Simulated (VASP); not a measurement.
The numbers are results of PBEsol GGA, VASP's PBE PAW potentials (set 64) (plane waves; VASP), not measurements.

VASP input:

KPOINTS:
```
Automatic mesh
0
Gamma
14 14 14
0 0 0
```

**POSCAR**
```
TaC
1
   -0.0000000000     2.2014298336     2.2014298336
    2.2014298336     0.0000000000     2.2014298336
    2.2014298336     2.2014298336    -0.0000000000
Ta C
1 1
Direct
  0.0000000000   0.0000000000   0.0000000000
  0.5000000000   0.5000000000   0.5000000000
```

### INCAR
```
# general
SYSTEM  = TaC
PREC    = Accurate
ENCUT   = 620   # plane-wave cut-off (eV)
LREAL   = F   # projection in real space or not
LASPH   = T   # aspherical one-centre terms

# electronic loop
EDIFF   = 1E-6
NELM    = 100
ALGO    = Normal
LMAXMIX = 6

# smearing
ISMEAR  = 1   # Methfessel-Paxton
SIGMA   = 0.1

# functional
GGA     = PS   # PBEsol

# ions
IBRION  = 2   # conjugate gradients
NSW     = 40   # most ionic steps
ISIF    = 3
EDIFFG  = -0.02   # ionic stop
PSTRESS = 100   # kbar

# output
LWAVE   = F
LCHARG  = F
```

POTCAR, in this order: Ta_pv C (PBE.64 set). Program: vasp_std.

Output of the run:

OUTCAR:
```
 ion  position               nearest neighbor table
   1  0.000  0.000  0.000-   2 2.20   2 2.20   2 2.20   2 2.20   2 2.20   2 2.20
   2  0.500  0.500  0.500-   1 2.20   1 2.20   1 2.20   1 2.20   1 2.20   1 2.20
  LATTYP: Found a face centered cubic cell.
 ALAT       =     4.4028596672
 Subroutine PRICEL returns:
 Original cell was already a primitive cell.
 Subroutine GETGRP returns: Found 48 space group operations
The static configuration has the point symmetry O_h .
The dynamic configuration has the point symmetry O_h .
 Subroutine INISYM returns: Found 48 space group operations
 Subroutine IBZKPT returns following result:
 Found    104 irreducible k-points:

 Following reciprocal coordinates:
            Coordinates               Weight
  0.000000  0.000000  0.000000      1.000000
  0.071429  0.000000  0.000000      8.000000
  0.142857  0.000000  0.000000      8.000000
  0.214286  0.000000  0.000000      8.000000
  0.285714  0.000000  0.000000      8.000000
  0.357143  0.000000  0.000000      8.000000
  0.428571  0.000000  0.000000      8.000000
  0.500000  0.000000  0.000000      4.000000
  0.071429  0.071429  0.000000      6.000000
  0.142857  0.071429  0.000000     24.000000
  0.214286  0.071429  0.000000     24.000000
  0.285714  0.071429  0.000000     24.000000
  0.357143  0.071429  0.000000     24.000000
  0.428571  0.071429  0.000000     24.000000
  0.500000  0.071429  0.000000     24.000000
 -0.428571  0.071429  0.000000     24.000000
 -0.357143  0.071429  0.000000     24.000000
 -0.285714  0.071429  0.000000     24.000000
 -0.214286  0.071429  0.000000     24.000000
 -0.142857  0.071429  0.000000     24.000000
 -0.071429  0.071429  0.000000     12.000000
  0.142857  0.142857  0.000000      6.000000
  0.214286  0.142857  0.000000     24.000000
  0.285714  0.142857  0.000000     24.000000
  0.357143  0.142857  0.000000     24.000000
  0.428571  0.142857  0.000000     24.000000
  0.500000  0.142857  0.000000     24.000000
 -0.428571  0.142857  0.000000     24.000000
 -0.357143  0.142857  0.000000     24.000000
 -0.285714  0.142857  0.000000     24.000000
 -0.214286  0.142857  0.000000     24.000000
 -0.142857  0.142857  0.000000     12.000000
  0.214286  0.214286  0.000000      6.000000
  0.285714  0.214286  0.000000     24.000000
  0.357143  0.214286  0.000000     24.000000
  0.428571  0.214286  0.000000     24.000000
  0.500000  0.214286  0.000000     24.000000
 -0.428571  0.214286  0.000000     24.000000
 -0.357143  0.214286  0.000000     24.000000
 -0.285714  0.214286  0.000000     24.000000
   k-points           NKPTS =    104   k-points in BZ     NKDIM =    104   number of bands    NBANDS=     11
   number of dos      NEDOS =    301   number of ions     NIONS =      2
   total plane-waves  NPLWV =  21952
   dimension x,y,z NGX =    28 NGY =   28 NGZ =   28
   dimension x,y,z NGXF=    56 NGYF=   56 NGZF=   56
   ions per type =               1   1
   PREC   = accura    normal or accurate (medium, high low for compatibility)
   ISTART =      0    job   : 0-new  1-cont  2-samecut
   ICHARG =      2    charge: 1-file 2-atom 10-const
   ISPIN  =      1    spin polarized calculation?
   LNONCOLLINEAR =      F non collinear calculations
   LSORBIT =      F    spin-orbit coupling
   INIWAV =      1    electr: 0-lowe 1-rand  2-diag
   ENCUT  =  620.0 eV  45.57 Ry    6.75 a.u.   6.32  6.32  6.32*2*pi/ulx,y,z
   NELM   =    100;   NELMIN=  2; NELMDL= -5     # of ELM steps
   EDIFF  = 0.1E-05   stopping-criterion for ELM
   LREAL  =      F    real-space projection
   NLSPLINE    = F    spline interpolate recip. space projectors
   LMAXMIX     =    6 max onsite mixed and CHGCAR
...
```

File OSZICAR:
```
       N       E                     dE             d eps       ncg     rms          rms(c)
DAV:   1     0.880007788958E+02    0.88001E+02   -0.92267E+03  2288   0.154E+03
DAV:   2    -0.230613056550E+02   -0.11106E+03   -0.10665E+03  2621   0.348E+02
DAV:   3    -0.266950596265E+02   -0.36338E+01   -0.35347E+01  2981   0.544E+01
DAV:   4    -0.267456045674E+02   -0.50545E-01   -0.50365E-01  2685   0.572E+00
DAV:   5    -0.267462891654E+02   -0.68460E-03   -0.68421E-03  2881   0.554E-01    0.271E+01
DAV:   6    -0.235922594712E+02    0.31540E+01   -0.14112E+01  2483   0.308E+01    0.108E+01
DAV:   7    -0.235308693851E+02    0.61390E-01   -0.28579E-01  2510   0.500E+00    0.631E+00
DAV:   8    -0.235019767309E+02    0.28893E-01   -0.60343E-02  2462   0.225E+00    0.337E-01
DAV:   9    -0.235009817411E+02    0.99499E-03   -0.80539E-03  2599   0.596E-01    0.169E-01
DAV:  10    -0.235007762010E+02    0.20554E-03   -0.12263E-03  2573   0.348E-01    0.257E-02
DAV:  11    -0.235007672514E+02    0.89496E-05   -0.40252E-05  2667   0.729E-02    0.161E-02
DAV:  12    -0.235007661851E+02    0.10663E-05   -0.47021E-06  2565   0.231E-02    0.623E-03
DAV:  13    -0.235007660573E+02    0.12782E-06   -0.18676E-07  1213   0.565E-03
   1 F= -.22168982E+02 E0= -.22168922E+02  d E =-.221690E+02
```

**OUTCAR**
```
------------------------ aborting loop because EDIFF is reached ----------------------------------------
  FORCE on cell =-STRESS in cart. coord.  units (eV):
  Direction    XX          YY          ZZ          XY          YZ          ZX
  --------------------------------------------------------------------------------------
  Total        1.3236146      1.3236146      1.3236146      0.0000000      0.0000000      0.0000000
  in kB       99.3865430     99.3865430     99.3865430      0.0000000      0.0000000      0.0000000
  external PRESSURE =      -0.6134570 kB  Pullay stress =     100.0000000 kB
  volume of cell :       21.34
      direct lattice vectors                 reciprocal lattice vectors
     0.000000000  2.201429834  2.201429834    -0.227125113  0.227125113  0.227125113
     2.201429834  0.000000000  2.201429834     0.227125113 -0.227125113  0.227125113
     2.201429834  2.201429834  0.000000000     0.227125113  0.227125113 -0.227125113
  FREE ENERGIE OF THE ION-ELECTRON SYSTEM (eV)
  ---------------------------------------------------
  free  energy   TOTEN  =       -23.5007660573 eV

  energy  without entropy=      -23.5005888280  energy(sigma->0) =      -23.50070698
  enthalpy is  TOTEN    =       -22.1689815563 eV   P V=        1.3317845010

 reached required accuracy - stopping structural energy minimisation
```
(Selected blocks of OUTCAR.)

**OUTCAR**
```
 val. band max:        8.6577681813   @ k =  -0.2143   0.1429   0.0000

 cond. band min:       8.7220684786   @ k =   0.1429   0.0714   0.0000


 Fermi energy:         8.6986472904

 k-point     1 :       0.0000    0.0000    0.0000
  band No.  band energies     occupation
      1     -26.2749      2.00000
      2     -26.2749      2.00000
      3     -26.2749      2.00000
      4      -6.4392      2.00000
      5       7.1809      2.00000
      6       7.1809      2.00000
      7       7.1809      2.00000
      8       8.1338      2.00000
      9       8.1338      2.00000
     10       8.1338      2.00000
     11       9.2863     -0.00000

 k-point     2 :       0.0714    0.0000    0.0000
  band No.  band energies     occupation
      1     -26.3187      2.00000
      2     -26.2792      2.00000
      3     -26.2792      2.00000
      4      -6.2859      2.00000
      5       6.4435      2.00000
      6       6.8363      2.00000
      7       6.8363      2.00000
      8       7.7084      2.00000
      9       7.7084      2.00000
     10       8.5671      2.06866
     11      10.3573     -0.00000

 k-point     3 :       0.1429    0.0000    0.0000
  band No.  band energies     occupation
      1     -26.4396      2.00000
      2     -26.2912      2.00000
      3     -26.2912      2.00000
      4      -5.8425      2.00000
      5       5.2106      2.00000
      6       5.7814      2.00000
      7       5.7814      2.00000
      8       8.0013      2.00000
      9       8.0013      2.00000
     10       9.0375     -0.00002
     11      12.0033      0.00000

 k-point     4 :       0.2143    0.0000    0.0000
  band No.  band energies     occupation
      1     -26.6097      2.00000
      2     -26.3084      2.00000
      3     -26.3084      2.00000
      4      -5.1553      2.00000
      5       3.8942      2.00000
      6       4.7847      2.00000
      7       4.7847      2.00000
      8       8.6391      1.83564
      9       8.6391      1.83564
...
```

Unless said otherwise, spin-orbit coupling is left out, though it shifts the bands of the heavy elements here.

The compound is TaC in the rock salt structure. It was relaxed first under an external pressure of 10 GPa. The electron count is odd and the run is not spin-polarised, which forces a metal.
